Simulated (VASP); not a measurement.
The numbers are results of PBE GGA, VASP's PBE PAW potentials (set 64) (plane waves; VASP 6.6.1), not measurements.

VASP ran on this input.

File KPOINTS:
```
Automatic mesh
0
Gamma
4 4 4
0 0 0
```

POSCAR:
```
NaCl
1
    0.0000000000     2.7427000000     2.7427000000
    2.7427000000     0.0000000000     2.7427000000
    2.7427000000     2.7427000000     0.0000000000
Na Cl
1 1
Direct
  0.0000000000   0.0000000000   0.0000000000
  0.5000000000   0.5000000000   0.5000000000
```

**INCAR**
```
LREAL=.False.
EDIFF=1E-8   # SCF stop (eV)
LCHARG=.False.
ISMEAR=0
ENCUT=500   # plane-wave cut-off (eV)
PREC=Normal
NELM=1   # most electronic steps
LWAVE=.True.
SYSTEM=NaCl
SIGMA=0.01   # width (eV)
ALGO=Exact
NBANDS=1067
GGA=PE   # PBE
LASPH=.True.   # aspherical one-centre terms
LOPTICS=.True.
```

POTCAR, in this order: Na_sv_GW Cl_GW (PBE.64 set). Program: vasp_std. Read from the step before: WAVECAR.

Output

### OUTCAR
```
 ion  position               nearest neighbor table
   1  0.000  0.000  0.000-
   2  0.500  0.500  0.500-
  LATTYP: Found a face centered cubic cell.
 ALAT       =     5.4854000000
 Subroutine PRICEL returns:
 Original cell was already a primitive cell.
 Subroutine GETGRP returns: Found 48 space group operations
The static configuration has the point symmetry O_h .
The dynamic configuration has the point symmetry O_h .
 Subroutine INISYM returns: Found 48 space group operations
 Subroutine IBZKPT returns following result:
 Found      8 irreducible k-points:

 Following reciprocal coordinates:
            Coordinates               Weight
  0.000000  0.000000  0.000000      1.000000
  0.250000  0.000000  0.000000      8.000000
  0.500000  0.000000  0.000000      4.000000
  0.250000  0.250000  0.000000      6.000000
  0.500000  0.250000  0.000000     24.000000
 -0.250000  0.250000  0.000000     12.000000
  0.500000  0.500000  0.000000      3.000000
 -0.250000  0.500000  0.250000      6.000000
   k-points           NKPTS =      8   k-points in BZ     NKDIM =      8   number of bands    NBANDS=   1067
   number of dos      NEDOS =    301   number of ions     NIONS =      2
   total plane-waves  NPLWV =  13824
   dimension x,y,z NGX =    24 NGY =   24 NGZ =   24
   dimension x,y,z NGXF=    48 NGYF=   48 NGZF=   48
   ions per type =               1   1
   PREC   = normal    normal or accurate (medium, high low for compatibility)
   ISTART =      1    job   : 0-new  1-cont  2-samecut
   ICHARG =      0    charge: 1-file 2-atom 10-const
   ISPIN  =      1    spin polarized calculation?
   LNONCOLLINEAR =      F non collinear calculations
   LSORBIT =      F    spin-orbit coupling
   INIWAV =      1    electr: 0-lowe 1-rand  2-diag
   ENCUT  =  500.0 eV  36.75 Ry    6.06 a.u.   7.07  7.07  7.07*2*pi/ulx,y,z
   NELM   =      1;   NELMIN=  2; NELMDL=  0     # of ELM steps
   EDIFF  = 0.1E-07   stopping-criterion for ELM
...
```

**OSZICAR**
```
       N       E                     dE             d eps       ncg     rms          rms(c)
DIA:   1    -0.880804446379E+01   -0.88080E+01    0.00000E+00     0   0.000E+00
   1 F= -.88080445E+01 E0= -.88080445E+01  d E =0.000000E+00
 imaginary and real dielectric function
```

File OUTCAR:
```


 plasma frequency squared (from intraband transitions) (eV^2)
  --------------------------------------------------------------------------------------
       0.000       0.000       0.000
       0.000       0.000       0.000
       0.000       0.000       0.000

 plasma frequency squared (from interband transitions, int dw w eps(2)(w)) (eV^2)
  --------------------------------------------------------------------------------------
     507.226       0.000      -0.000       0.000      -0.000       0.000
      -0.000      -0.000     507.226       0.000       0.000       0.000
      -0.000      -0.000       0.000      -0.000     507.226       0.000
```
(Selected blocks of OUTCAR.)

File OUTCAR:
```
 val. band max:       -0.4390686332   @ k =   0.0000   0.0000   0.0000

 cond. band min:       5.0160490818   @ k =   0.0000   0.0000   0.0000



 k-point     1 :       0.0000    0.0000    0.0000
  band No.  band energies     occupation
      1     -49.1778      2.00000
      2     -21.1156      2.00000
      3     -21.1156      2.00000
      4     -21.1156      2.00000
      5     -13.2998      2.00000
      6      -0.4391      2.00000
      7      -0.4391      2.00000
      8      -0.4391      2.00000
      9       5.0160      0.00000
     10      10.6602      0.00000
     11      10.6602      0.00000
     12      10.6602      0.00000
     13      12.8341      0.00000
     14      12.8341      0.00000
     15      14.7909      0.00000
     16      17.5098      0.00000
     17      17.5098      0.00000
     18      17.5098      0.00000
     19      24.8401      0.00000
     20      25.9394      0.00000
     21      25.9394      0.00000
     22      25.9394      0.00000
     23      28.5144      0.00000
     24      28.5144      0.00000
     25      28.5144      0.00000
     26      29.9472      0.00000
     27      29.9472      0.00000
     28      35.2557      0.00000
     29      35.2557      0.00000
     30      35.2558      0.00000
     31      37.3619      0.00000
     32      37.3619      0.00000
     33      39.3202      0.00000
     34      40.9682      0.00000
     35      40.9682      0.00000
     36      40.9682      0.00000
     37      46.8394      0.00000
     38      46.8395      0.00000
     39      46.8395      0.00000
     40      48.8024      0.00000
     41      48.8024      0.00000
     42      48.8024      0.00000
     43      49.7751      0.00000
     44      49.8222      0.00000
     45      49.8222      0.00000
     46      49.8223      0.00000
     47      51.1652      0.00000
     48      51.1652      0.00000
     49      51.1652      0.00000
     50      51.6233      0.00000
     51      51.6233      0.00000
     52      51.6233      0.00000
...
```

This step starts from the orbitals of the step before and diagonalises the Hamiltonian once, to get the many empty bands. The energy that it prints in OSZICAR isn't from a self-consistent run and shouldn't be used as the crystal's total energy.

The compound is NaCl in the rock salt structure. This cell is one point of a volume scan, at 0.92 of the reference volume. The k-mesh is coarse (spacing up to 0.50 per Å, 2π included), so the numbers may not be converged in it.
